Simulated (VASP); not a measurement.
VASP runs on RbAu (space group P1) share one base input (LDA (Ceperley-Alder, Perdew-Zunger), plane waves, VASP's LDA PAW potentials (set 64)) and change the settings named in each case.

POSCAR:
```
RbAu
4.104590
  1.0000000000   0.0000000000   0.0000000000
  0.0000000000   1.0000000000   0.0000000000
  0.0000000000   0.0000000000   1.0000000000
Rb Au
1 1
Direct
  0.4980620000   0.5106880000   0.5072040000
  0.0019380000  -0.0106880000  -0.0072040000
```

**INCAR**
```
# general
SYSTEM =RbAu
PREC   =Accurate
ENCUT  =300
LREAL  =.FALSE.
LASPH  =.TRUE.

# electronic loop
EDIFF  =1E-6
NELM   =100
ALGO   =Normal
LMAXMIX=6

# smearing
ISMEAR =-1
SIGMA  =0.01

# ions
ISIF   =2

# output
LWAVE  =.FALSE.
LCHARG =.FALSE.
```

File KPOINTS:
```
Automatic mesh
0
Gamma
6 6 6
0 0 0
```

POTCAR, in this order: Rb_sv Au (LDA.64 set). Program: vasp_std.

| change | E(σ→0) (eV/atom) | pressure (GPa) | largest force (eV/Å) | gap on the mesh (eV) |
|---|---|---|---|---|
| base run | -2.8204 | -2.42 | 0.082 | 0.13 |
| GGA = PS, POTCAR Rb_sv Au (PBE.64 set) | -2.5748 | -0.94 | 0.097 | 0.20 |
| GGA_COMPAT = .FALSE., LNONCOLLINEAR = .TRUE., LSORBIT = .TRUE., MAGMOM = 0.0 0.0 0.0 0.0 0.0 0.0, program vasp_ncl | -2.9291 | -2.50 | 0.082 | 0.11 |
| KPOINTS 4×4×4 Γ-centred mesh | -2.8061 | -2.24 | 0.076 | 0.12 |
 Energies of different potentials or functionals have different zeros. At this cut-off the stress carries a Pulay error, which pulls relaxed volumes low.

The structure comes from a computed database's RbAu entry; how it stands against other phases isn't given here. The cell was not relaxed at this level, atoms are displaced from their ideal sites, and it may have been scaled.
